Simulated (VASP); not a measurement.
# Pt3Rh (Pm-3m) in VASP: further runs

Runs on Pt3Rh. Level: PBEsol. Tasks: single point.

Everything below comes from runs of VASP 6.6.1. Logs are shortened: lines on timing, memory, paths and dates and some standing lists are left out, and cuts for length are marked.

## (1) The cell of the first run

The structure is cubic, space group Pm-3m (No. 221). The conventional cell has a = 3.859 Å, b = 3.859 Å, c = 3.859 Å, α = 90.00°, β = 90.00°, γ = 90.00°. Rh (site symmetry m-3m) has 12 Pt at 2.73 Å within 3.6 Å. Within 3.6 Å of Pt (site symmetry 4/mmm) lie 4 Rh at 2.73 Å and 8 Pt at 2.73 Å.

## (2) Single point, PBEsol

File INCAR:

```
PREC     = Accurate       # precision mode
ENCUT    = 500            # plane-wave cutoff, eV
EDIFF    = 1E-6           # SCF threshold, eV
ISMEAR   = -1             # smearing method
SIGMA    = 0.05           # smearing width, eV
LREAL    = F              # projectors in reciprocal space
LASPH    = T              # aspherical terms in the spheres
NELM     = 120            # most SCF steps
ALGO     = Normal         # electronic algorithm
ISIF     = 2              # what is computed and relaxed
LWAVE    = F              # write WAVECAR
LCHARG   = F              # write CHGCAR
GGA      = PS             # functional
NBANDS   = 30             # bands
GGA_COMPAT= F
```

File KPOINTS:

```
Automatic mesh
0
Gamma
  6 6 6
```

File POSCAR:

```
Pt3Rh
1.0
    3.8585033369      0.0000000000      0.0000000000
    0.0000000000      3.8585033369      0.0000000000
    0.0000000000      0.0000000000      3.8585033369
Rh Pt
1 3
Direct
    0.0000000000      0.0000000000      0.0000000000
    0.0000000000      0.5000000000      0.5000000000
    0.5000000000      0.0000000000      0.5000000000
    0.5000000000      0.5000000000      0.0000000000
```

Potentials or basis: VASP PAW PBE potentials, release 64 (Rh_pv, Pt).

On the command line:

```
> cat potpaw_PBE.64/Rh_pv/POTCAR potpaw_PBE.64/Pt/POTCAR > POTCAR
> mpirun -np 1 vasp_std > vasp.out
```

OUTCAR:

```text
PREC = Accurate
   ENCUT = 500
   EDIFF = 1E-6
   ISMEAR = -1
   LREAL = F
   LASPH = T
   NELM = 120
   ISIF = 2
   GGA = PS

 ion  position               nearest neighbor table
   1  0.000  0.000  0.000-   2 2.73   3 2.73   4 2.73   2 2.73   3 2.73   2 2.73   4 2.73   2 2.73
                             3 2.73   4 2.73   3 2.73   4 2.73
   2  0.000  0.500  0.500-   1 2.73   3 2.73   4 2.73   1 2.73   4 2.73   1 2.73   3 2.73   1 2.73
                             3 2.73   4 2.73   4 2.73   3 2.73
   3  0.500  0.000  0.500-   1 2.73   2 2.73   4 2.73   1 2.73   4 2.73   2 2.73   4 2.73   4 2.73
                             1 2.73   2 2.73   1 2.73   2 2.73
   4  0.500  0.500  0.000-   1 2.73   2 2.73   3 2.73   2 2.73   3 2.73   1 2.73   3 2.73   3 2.73
                             1 2.73   2 2.73   2 2.73   1 2.73

  LATTYP: Found a simple cubic cell.
 ALAT       =     3.8585033369

  Lattice vectors:

 A1 = (   3.8585033369,   0.0000000000,   0.0000000000)
 A2 = (   0.0000000000,   3.8585033369,   0.0000000000)
 A3 = (   0.0000000000,   0.0000000000,   3.8585033369)

Analysis of symmetry for initial positions (statically):
=====================================================================
 Subroutine PRICEL returns:
 Original cell was already a primitive cell.

 Routine SETGRP: Setting up the symmetry group for a
 simple cubic supercell.

 Subroutine GETGRP returns: Found 48 space group operations
 (whereof 48 operations were pure point group operations)
 out of a pool of 48 trial point group operations.

The static configuration has the point symmetry O_h .

Analysis of symmetry for dynamics (positions and initial velocities):
=====================================================================
 Subroutine PRICEL returns:
 Original cell was already a primitive cell.

 Routine SETGRP: Setting up the symmetry group for a
 simple cubic supercell.

 Subroutine GETGRP returns: Found 48 space group operations
 (whereof 48 operations were pure point group operations)
 out of a pool of 48 trial point group operations.

The dynamic configuration has the point symmetry O_h .

 Subroutine INISYM returns: Found 48 space group operations
 (whereof 48 operations are pure point group operations),
 and found     1 'primitive' translations

----------------------------------------------------------------------------------------

                                     Primitive cell

  volume of cell :      57.4456

  direct lattice vectors                    reciprocal lattice vectors
     3.858503337  0.000000000  0.000000000     0.259167846  0.000000000  0.000000000
     0.000000000  3.858503337  0.000000000     0.000000000  0.259167846  0.000000000
     0.000000000  0.000000000  3.858503337     0.000000000  0.000000000  0.259167846

  length of vectors
     3.858503337  3.858503337  3.858503337     0.259167846  0.259167846  0.259167846

  position of ions in fractional coordinates (direct lattice)
     0.000000000  0.000000000  0.000000000
     0.000000000  0.500000000  0.500000000
     0.500000000  0.000000000  0.500000000
     0.500000000  0.500000000  0.000000000

  ion indices of the primitive-cell ions
   primitive index   ion index
                 1           1
                 2           2
                 3           3
                 4           4

----------------------------------------------------------------------------------------

 KPOINTS: Automatic mesh

Automatic generation of k-mesh.
 Grid dimensions read from file:
 generate k-points for:    6    6    6

 Generating k-lattice:

  Cartesian coordinates                     Fractional coordinates (reciprocal lattice)
     0.043194641  0.000000000  0.000000000     0.166666667  0.000000000  0.000000000
     0.000000000  0.043194641  0.000000000     0.000000000  0.166666667  0.000000000
     0.000000000  0.000000000  0.043194641     0.000000000  0.000000000  0.166666667

  Length of vectors
     0.043194641  0.043194641  0.043194641

  Shift w.r.t. Gamma in fractional coordinates (k-lattice)
     0.000000000  0.000000000  0.000000000

 Subroutine IBZKPT returns following result:
 ===========================================

 Found     20 irreducible k-points:

 Following reciprocal coordinates:
            Coordinates               Weight
  0.000000  0.000000  0.000000      1.000000
  0.166667  0.000000  0.000000      6.000000
  0.333333  0.000000  0.000000      6.000000
  0.500000  0.000000  0.000000      3.000000
  0.166667  0.166667  0.000000     12.000000
  0.333333  0.166667  0.000000     24.000000
[... 12 lines left out ...]
  0.500000  0.500000  0.333333      6.000000
  0.500000  0.500000  0.500000      1.000000
   k-points           NKPTS =     20   k-points in BZ     NKDIM =     20   number of bands    NBANDS=     30
   number of dos      NEDOS =    301   number of ions     NIONS =      4
   total plane-waves  NPLWV =  21952
   dimension x,y,z NGX =    28 NGY =   28 NGZ =   28
   dimension x,y,z NGXF=    56 NGYF=   56 NGZF=   56
   ions per type =               1   3
   NGX,Y,Z   is equivalent  to a cutoff of  12.06, 12.06, 12.06 a.u.
   NGXF,Y,Z  is equivalent  to a cutoff of  24.13, 24.13, 24.13 a.u.
 SYSTEM =  unknown system
   PREC   = accura    normal or accurate (medium, high low for compatibility)
   ISTART =      0    job   : 0-new  1-cont  2-samecut
   ICHARG =      2    charge: 1-file 2-atom 10-const
   ISPIN  =      1    spin polarized calculation?
   LNONCOLLINEAR =      F non collinear calculations
   LSORBIT =      F    spin-orbit coupling
   LASPH  =      T    aspherical Exc in radial PAW
   ENCUT  =  500.0 eV  36.75 Ry    6.06 a.u.   7.03  7.03  7.03*2*pi/ulx,y,z
   NELM   =    120;   NELMIN=  2; NELMDL= -5     # of ELM steps
   EDIFF  = 0.1E-05   stopping-criterion for ELM
   LREAL  =      F    real-space projection
   EDIFFG = 0.1E-04   stopping-criterion for IOM
   NSW    =      0    number of steps for IOM
   IBRION =     -1    ionic relax: 0-MD 1-quasi-New 2-CG
   NFREE  =      0    steps in history (QN), initial steepest desc. (CG)
   ISIF   =      2    stress and relaxation
   ISYM   =      2    0-nonsym 1-usesym 2-fastsym
   POTIM  = 0.5000    time-step for ionic-motion
   TEBEG  =    0.0;   TEEND  =   0.0 temperature during run
   PSTRESS=    0.0 pullay stress
   NELECT =      45.0000    total number of electrons
   NUPDOWN=      -1.0000    fix difference up-down
   EMIN   =  10.00;   EMAX   =-10.00  energy-range for DOS
   EFERMI =   0.00;   METHOD = LEGACY
   ISMEAR =    -1;   SIGMA  =   0.05  broadening in eV -4-tet -1-fermi 0-gaus
   EFERMI_NEDOS =   21; number of points for ismear=-14 and -15
   IALGO  =     38    algorithm
   IMIX   =      4    mixing-type and parameters
     AMIX     =   0.40;   BMIX     =  1.00
     AMIX_MAG =   1.60;   BMIX_MAG =  1.00
  volume/ion in A,a.u.               =      14.36        96.92
  Fermi-wavevector in a.u.,A,eV,Ry     =   1.509130  2.851843 30.986926  2.277475
  Thomas-Fermi vector in A             =   2.619493
   LORBIT       =      0    0 simple, 1 ext, 2 COOP (PROOUT), +10 PAW based schemes
   GGA     = PS    functional components
   LHFCALC =     F    Hartree Fock is set to
   AEXX    =    0.0000 exact exchange contribution
   IVDW    =     0    specifies the selected vdW correction
   LEPSILON=     F    determine dielectric tensor
   LRPA    =     F    only Hartree local field effects (RPA)
 non-spin polarized calculation
  energy-cutoff  :      500.00
  volume of cell :       57.45
 maximum number of plane-waves:      1478
   NGX = 15   NGY = 15   NGZ = 15

 number of electron      45.0000000 magnetization

 Free energy of the ion-electron system (eV)
  ---------------------------------------------------
  ext. energy  EPLUGINS =         0.00000000
  ---------------------------------------------------
  free energy    TOTEN  =       -29.07744457 eV

  energy without entropy =      -29.01451869  energy(sigma->0) =      -29.04598163

 E-fermi :  11.8395     XC(G=0): -13.9254

 val. band max:       11.8367673546   @ k =   0.0000   0.0000   0.0000
 cond. band min:      11.8410785622   @ k =   0.3333   0.1667   0.0000
 fundamental gap:      0.0043112075
 Fermi energy:        11.8394944248

 k-point     1 :       0.0000    0.0000    0.0000
  band No.  band energies     occupation
      1     -34.6652      2.00000
      2     -34.6652      2.00000
      3     -34.6652      2.00000
      4       1.5865      2.00000
      5       4.3942      2.00000
      6       4.6240      2.00000
[... 22 lines left out ...]
     29      21.0629      0.00000
     30      23.5479      0.00000

 k-point     2 :       0.1667    0.0000    0.0000
  band No.  band energies     occupation
      1     -34.6677      2.00000
      2     -34.6656      2.00000
      3     -34.6656      2.00000
      4       1.9650      2.00000
      5       4.6276      2.00000
      6       4.8041      2.00000
[... 22 lines left out ...]
     29      21.5201      0.00000
     30      23.3261      0.00000

 k-point     3 :       0.3333    0.0000    0.0000
  band No.  band energies     occupation
      1     -34.6725      2.00000
      2     -34.6665      2.00000
      3     -34.6665      2.00000
      4       2.9980      2.00000
      5       4.9880      2.00000
      6       5.3352      2.00000
[... 22 lines left out ...]
     29      20.9669      0.00000
     30      22.2934      0.00000

 k-point     4 :       0.5000    0.0000    0.0000
  band No.  band energies     occupation
      1     -34.6750      2.00000
      2     -34.6669      2.00000
      3     -34.6669      2.00000
      4       3.9660      2.00000
      5       4.8443      2.00000
      6       5.7324      2.00000
[... 22 lines left out ...]
     29      20.7277      0.00000
     30      20.7640      0.00000

 k-point     5 :       0.1667    0.1667    0.0000
  band No.  band energies     occupation
      1     -34.6686      2.00000
      2     -34.6670      2.00000
      3     -34.6661      2.00000
      4       2.3232      2.00000
      5       4.8610      2.00000
      6       5.0384      2.00000
[... 22 lines left out ...]
     29      22.3008      0.00000
     30      22.6939      0.00000
[... 394 lines left out ...]
     29      18.5390      0.00000
     30      19.9086      0.00000

 k-point    18 :       0.5000    0.3333    0.3333
  band No.  band energies     occupation
      1     -34.6709      2.00000
      2     -34.6705      2.00000
      3     -34.6689      2.00000
      4       4.4088      2.00000
      5       4.6335      2.00000
      6       4.9421      2.00000
[... 22 lines left out ...]
     29      18.5454      0.00000
     30      20.3914      0.00000

 k-point    19 :       0.5000    0.5000    0.3333
  band No.  band energies     occupation
      1     -34.6702      2.00000
      2     -34.6702      2.00000
      3     -34.6693      2.00000
      4       4.4702      2.00000
      5       4.4702      2.00000
      6       4.4904      2.00000
[... 22 lines left out ...]
     29      18.6608      0.00000
     30      18.6608      0.00000

 k-point    20 :       0.5000    0.5000    0.5000
  band No.  band energies     occupation
      1     -34.6695      2.00000
      2     -34.6695      2.00000
      3     -34.6695      2.00000
      4       4.2404      2.00000
      5       4.2404      2.00000
      6       4.2404      2.00000
[... 22 lines left out ...]
     29      17.8872      0.00000
     30      17.8872      0.00000

------------------------ aborting loop because EDIFF is reached ----------------------------------------

  FORCE on cell =-STRESS in cart. coord.  units (eV):
  Direction    XX          YY          ZZ          XY          YZ          ZX
  --------------------------------------------------------------------------------------
  -------------------------------------------------------------------------------------
  Total        2.1129097      2.1129097      2.1129097     -0.0000000     -0.0000000      0.0000000
  in kB       58.9297882     58.9297882     58.9297882     -0.0000000     -0.0000000      0.0000000
  external PRESSURE =      58.9297882 kB  Pullay stress =       0.0000000 kB

 VOLUME and BASIS-vectors are now :
 -----------------------------------------------------------------------------
  energy-cutoff  :      500.00
  volume of cell :       57.45
      direct lattice vectors                 reciprocal lattice vectors
     3.858503337  0.000000000  0.000000000     0.259167846  0.000000000  0.000000000
     0.000000000  3.858503337  0.000000000     0.000000000  0.259167846  0.000000000
     0.000000000  0.000000000  3.858503337     0.000000000  0.000000000  0.259167846

 POSITION                                       TOTAL-FORCE (eV/Angst)
 -----------------------------------------------------------------------------------
      0.00000      0.00000      0.00000         0.000000      0.000000      0.000000
      0.00000      1.92925      1.92925         0.000000      0.000000      0.000000
      1.92925      0.00000      1.92925         0.000000      0.000000      0.000000
      1.92925      1.92925      0.00000         0.000000      0.000000      0.000000
 -----------------------------------------------------------------------------------
    total drift:                               -0.000000      0.000000      0.000000

  FREE ENERGIE OF THE ION-ELECTRON SYSTEM (eV)
  ---------------------------------------------------
  free  energy   TOTEN  =       -29.0774445747 eV

  energy  without entropy=      -29.0145186853  energy(sigma->0) =      -29.04598163
```

Run time: 62 s. Hardware: 1 thread of Intel Xeon 8259CL, shared host; peak memory 0.17 GiB.

What came out:

```
Free energy : -29.0774 eV
Pressure    : 5.9 GPa
```

Levels at points of the mesh, in eV from the Fermi level:
```csv
k point,band 20,band 21,band 22,band 23,band 24,band 25,band 26,band 27
"(0.00, 0.00, 0.00)",0.49,0.49,0.71,0.71,0.71,1.93,1.93,1.93
"(0.50, 0.00, 0.00)",-1.87,-1.50,-0.97,-0.58,0.50,0.71,7.49,8.33
"(0.50, 0.50, 0.00)",-1.89,-1.88,-1.47,-1.47,1.99,2.01,2.01,2.59
"(0.50, 0.50, 0.50)",0.01,0.01,0.01,0.21,0.21,0.21,0.25,0.25
```

Caveat: the PAW data sets were made with another functional, which shifts forces and pressure a little; spin-orbit coupling is left out, which moves the levels of the heavy elements.

## (3) Single point, PBEsol

This run uses another cell than the first one, of 14.65 Å³/atom, 1.020 times its volume.

File INCAR:

```
SYSTEM = Pt3Rh
  PREC = Accurate
  ENCUT = 500
  EDIFF = 1E-6
  ISMEAR = -1
  SIGMA = 0.05
  LREAL = .False.
  LASPH = .True.
  NELM = 120
  ALGO = Normal
  ISIF = 2
  LWAVE = .False.
  LCHARG = .False.
  GGA = PS
  NBANDS = 30
  GGA_COMPAT = .False.
```

File KPOINTS:

```
regular mesh
0
Gamma
  6 6 6
  0 0 0
```

File POSCAR:

```
Pt3Rh
1.0
    3.8845750962      0.0000000000      0.0000000000
    0.0000000000      3.8845750962      0.0000000000
    0.0000000000      0.0000000000      3.8845750962
Rh Pt
1 3
Direct
    0.0000000000      0.0000000000      0.0000000000
    0.0000000000      0.5000000000      0.5000000000
    0.5000000000      0.0000000000      0.5000000000
    0.5000000000      0.5000000000      0.0000000000
```

Potentials or basis: VASP PAW PBE potentials, release 64 (Rh_pv, Pt).

On the command line:

```
> cat potpaw_PBE.64/Rh_pv/POTCAR potpaw_PBE.64/Pt/POTCAR > POTCAR
> mpirun -np 1 vasp_std > vasp.out
```

Wall time 61 s (1 thread of Intel Xeon 8259CL, shared host); peak memory 0.17 GiB.

The run converged. Its results:

- Free energy: -29.0982 eV
- Pressure: -0.3 GPa

Levels at points of the mesh, in eV from the Fermi level:
| k point | band 19 | band 20 | band 21 | band 22 | band 23 | band 24 | band 25 | band 26 | band 27 | band 28 |
| --- | --- | --- | --- | --- | --- | --- | --- | --- | --- | --- |
| (0.00, 0.00, 0.00) | 0.47 | 0.47 | 0.47 | 0.68 | 0.68 | 0.68 | 1.96 | 1.96 | 1.96 | 9.00 |
| (0.50, 0.00, 0.00) | -1.80 | -1.80 | -1.44 | -0.94 | -0.56 | 0.48 | 0.69 | 7.34 | 8.22 | 8.22 |
| (0.50, 0.50, 0.00) | -1.87 | -1.82 | -1.82 | -1.41 | -1.41 | 1.94 | 1.95 | 1.95 | 2.53 | 10.82 |
| (0.50, 0.50, 0.50) | -0.27 | 0.01 | 0.01 | 0.01 | 0.21 | 0.21 | 0.21 | 0.25 | 0.25 | 5.89 |

Caveat: the PAW data sets were made with another functional, which shifts forces and pressure a little; spin-orbit coupling is left out, which moves the levels of the heavy elements.
